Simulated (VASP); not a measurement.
All values below come from r2SCAN meta-GGA, VASP's PBE PAW potentials (set 64) (plane waves; VASP 6.6.1).

VASP ran on this input.

File POSCAR:
```
HgTe
1
   -0.0000000000     3.2890960676     3.2890960676
    3.2890960676    -0.0000000000     3.2890960676
    3.2890960676     3.2890960676    -0.0000000000
Hg Te
1 1
Direct
  0.0000000000   0.0000000000   0.0000000000
  0.7500000000   0.7500000000   0.7500000000
```

**INCAR**
```
SYSTEM = HgTe
PREC = Normal
ENCUT = 400
EDIFF = 1E-5
NELM = 100
ALGO = Normal
LREAL = .FALSE.
LASPH = .TRUE.
ISMEAR = 0
SIGMA = 0.05
METAGGA = R2SCAN
LMIXTAU = .TRUE.
LMAXMIX = 6
LWAVE = .FALSE.
LCHARG = .FALSE.
NELMIN = 4
IBRION = 2
ISIF = 2
NSW = 20
EDIFFG = -0.03
```

KPOINTS:
```
Automatic
0
Gamma
 8 8 8
0 0 0
```

POTCAR, in this order: Hg Te (PBE.64 set). Program: vasp_std.

The resulting files:

OSZICAR:
```
       N       E                     dE             d eps       ncg     rms          rms(c)
DAV:   1     0.212234525081E+02    0.21223E+02   -0.71266E+03   762   0.980E+02
DAV:   2    -0.762015269770E+02   -0.97425E+02   -0.92324E+02   854   0.248E+02
DAV:   3    -0.802704251617E+02   -0.40689E+01   -0.40498E+01   894   0.534E+01
DAV:   4    -0.803029622617E+02   -0.32537E-01   -0.32522E-01  1039   0.457E+00
DAV:   5    -0.803031626238E+02   -0.20036E-03   -0.20036E-03   884   0.273E-01    0.674E+00
DAV:   6    -0.752770465897E+02    0.50261E+01   -0.31642E+00   769   0.257E+01    0.847E+00
DAV:   7    -0.751563457666E+02    0.12070E+00   -0.18432E-01   769   0.529E+00    0.538E+00
DAV:   8    -0.751427431909E+02    0.13603E-01   -0.96391E-02   799   0.301E+00    0.174E+00
DAV:   9    -0.750550213165E+02    0.87722E-01   -0.20133E-01   754   0.373E+00    0.268E-01
DAV:  10    -0.751600166611E+02   -0.10500E+00   -0.48168E-02   754   0.186E+00    0.316E-01
DAV:  11    -0.751524293711E+02    0.75873E-02   -0.12958E-02   764   0.107E+00    0.114E-01
DAV:  12    -0.751606647791E+02   -0.82354E-02   -0.48339E-03   769   0.554E-01    0.754E-02
DAV:  13    -0.751599299485E+02    0.73483E-03   -0.41403E-03   774   0.652E-01    0.499E-02
DAV:  14    -0.751606006128E+02   -0.67066E-03   -0.15240E-04   859   0.127E-01    0.384E-02
DAV:  15    -0.751605850643E+02    0.15549E-04   -0.40618E-06   542   0.252E-02    0.403E-02
DAV:  16    -0.751606862478E+02   -0.10118E-03   -0.21026E-06   382   0.174E-02    0.347E-02
DAV:  17    -0.751619167299E+02   -0.12305E-02   -0.73728E-04   754   0.234E-01    0.482E-02
DAV:  18    -0.751619487889E+02   -0.32059E-04   -0.46854E-05   894   0.680E-02    0.337E-02
DAV:  19    -0.751619496922E+02   -0.90331E-06   -0.11537E-06   392   0.100E-02
   1 F= -.75161950E+02 E0= -.75161874E+02  d E =-.751619E+02
```

### OUTCAR
```
------------------------ aborting loop because EDIFF is reached ----------------------------------------
  FORCE on cell =-STRESS in cart. coord.  units (eV):
  Direction    XX          YY          ZZ          XY          YZ          ZX
  --------------------------------------------------------------------------------------
  Total       -0.0200458     -0.0200458     -0.0200458     -0.0000000     -0.0000000      0.0000000
  in kB       -0.4513101     -0.4513101     -0.4513101     -0.0000000     -0.0000000      0.0000000
  external PRESSURE =      -0.4513101 kB  Pullay stress =       0.0000000 kB
  volume of cell :       71.16
      direct lattice vectors                 reciprocal lattice vectors
     0.000000000  3.289096068  3.289096068    -0.152017451  0.152017451  0.152017451
     3.289096068  0.000000000  3.289096068     0.152017451 -0.152017451  0.152017451
     3.289096068  3.289096068  0.000000000     0.152017451  0.152017451 -0.152017451
 POSITION                                       TOTAL-FORCE (eV/Angst)
 -----------------------------------------------------------------------------------
      0.00000      0.00000      0.00000        -0.000000      0.000000     -0.000000
      4.93364      4.93364      4.93364         0.000000      0.000000      0.000000
 -----------------------------------------------------------------------------------
    total drift:                               -0.000000     -0.000000     -0.000000
  FREE ENERGIE OF THE ION-ELECTRON SYSTEM (eV)
  ---------------------------------------------------
  free  energy   TOTEN  =       -75.1619496922 eV

  energy  without entropy=      -75.1617990414  energy(sigma->0) =      -75.16187437

 reached required accuracy - stopping structural energy minimisation
```
(Selected blocks of OUTCAR.)

### OUTCAR
```
 val. band max:        2.3214118757   @ k =   0.0000   0.0000   0.0000

 cond. band min:       3.1098202259   @ k =   0.1250   0.0000   0.0000


 Fermi energy:         2.3366401735

 k-point     1 :       0.0000    0.0000    0.0000
  band No.  band energies     occupation
      1      -9.7068      2.00000
      2      -5.0202      2.00000
      3      -5.0202      2.00000
      4      -5.0202      2.00000
      5      -4.5125      2.00000
      6      -4.5125      2.00000
      7       1.7703      2.00000
      8       2.3214      1.33335
      9       2.3214      1.33333
     10       2.3214      1.33333
     11       6.9844      0.00000
     12       6.9844      0.00000
     13       6.9844      0.00000

 k-point     2 :       0.1250    0.0000    0.0000
  band No.  band energies     occupation
      1      -9.6341      2.00000
      2      -5.0001      2.00000
      3      -5.0001      2.00000
      4      -4.9868      2.00000
      5      -4.5141      2.00000
      6      -4.5141      2.00000
      7       0.5661      2.00000
      8       2.1618      2.00000
      9       2.1618      2.00000
     10       3.1098      0.00000
     11       6.8621      0.00000
     12       7.2057      0.00000
     13       7.2057      0.00000

 k-point     3 :       0.2500    0.0000    0.0000
  band No.  band energies     occupation
      1      -9.4506      2.00000
      2      -4.9545      2.00000
      3      -4.9545      2.00000
      4      -4.8493      2.00000
      5      -4.5129      2.00000
      6      -4.5129      2.00000
      7      -0.9517      2.00000
      8       1.8200      2.00000
      9       1.8200      2.00000
     10       3.3998      0.00000
     11       7.5382      0.00000
     12       7.5921      0.00000
     13       7.5921      0.00000

 k-point     4 :       0.3750    0.0000    0.0000
  band No.  band energies     occupation
      1      -9.2553      2.00000
      2      -4.9155      2.00000
      3      -4.9155      2.00000
...
```

Unless said otherwise, spin-orbit coupling is left out, though it shifts the bands of the heavy elements here.

The compound is HgTe in the zinc blende structure. It has no gap in this run: the threefold level at Γ is partly filled, so the band edges printed in OUTCAR don't enclose a gap. It was relaxed first, which changed the volume by +6 %.
